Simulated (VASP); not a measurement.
VASP runs on YAl3 (space group Pm-3m) share one base input (LDA (Ceperley-Alder, Perdew-Zunger), plane waves, VASP's LDA PAW potentials (set 64)) and change the settings named in each case.

**KPOINTS**
```
Automatic mesh
0
Gamma
6 6 6
0 0 0
```

INCAR:
```
SYSTEM = YAl3
PREC = Accurate; ENCUT = 300; LREAL = .False.
LASPH = .True.
EDIFF = 1E-6; NELM = 100; ALGO = Normal
LMAXMIX = 4
ISMEAR = -1; SIGMA = 0.1
ISIF = 2
LWAVE = .False.; LCHARG = .False.
```

POSCAR:
```
YAl3
1
    4.2044140000     0.0000000000     0.0000000000
    0.0000000000     4.2044140000     0.0000000000
    0.0000000000     0.0000000000     4.2044140000
Y Al
1 3
Direct
  0.0000000000   0.0000000000   0.0000000000
  0.0000000000   0.5000000000   0.5000000000
  0.5000000000   0.0000000000   0.5000000000
  0.5000000000   0.5000000000   0.0000000000
```

POTCAR, in this order: Y_sv Al (LDA.64 set). Program: vasp_std.

```tsv
change	E(σ→0) (eV/atom)	pressure (GPa)	−TS (eV)
base run	-5.3459	-1.15	-0.0459
GGA = PS, POTCAR Y_sv Al (PBE.64 set)	-5.2167	…	-0.0450
GGA_COMPAT = .FALSE., LNONCOLLINEAR = .TRUE., LSORBIT = .TRUE., MAGMOM = 0.0 0.0 0.0 0.0 0.0 0.0 0.0 0.0 0.0 0.0 0.0 0.0, program vasp_ncl	-5.3589	-1.20	-0.0459
KPOINTS 3×3×3 Γ-centred mesh	-5.3042	-1.40	-0.0450
```

Fill in the missing entries.

- GGA = PS, POTCAR Y_sv Al (PBE.64 set), pressure (GPa): 0.91

Energies of different potentials or functionals have different zeros.  At 300 eV the pressure can carry a Pulay error.

Left out are runs that ran out of time, are held back, or changed the cell or the kind of run, fixed moments of cells without a moment, rows past the twelfth, gaps on odd meshes, pressures of charged cells and columns that move by less than the noise.

The structure comes from a computed database's YAl3 entry (Pm-3m); how it stands against other phases isn't given here. The cell was not relaxed at this level, its lattice was scaled by up to 2.5 %.
